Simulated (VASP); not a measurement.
Method: LDA (Ceperley-Alder, Perdew-Zunger), VASP's LDA PAW potentials (set 64) (plane waves; VASP). Each cell was relaxed at this level.

Q: Which of these has an unstable (imaginary) mode at Γ?
(A) BN, F-43m (216)
(B) BN, P6_3/mmc (194), layers stacked with N over N and B over ring centres
(C) SnS, F-43m (216)
(D) KI, Fm-3m (225)

A: B, BN, P6_3/mmc (194). Its optical Γ-point modes are 42i (×2), 98, 779, 815, 1380 (×4) cm⁻¹. This stacking is not that of ordinary hexagonal BN, which has the same space group but B over N.
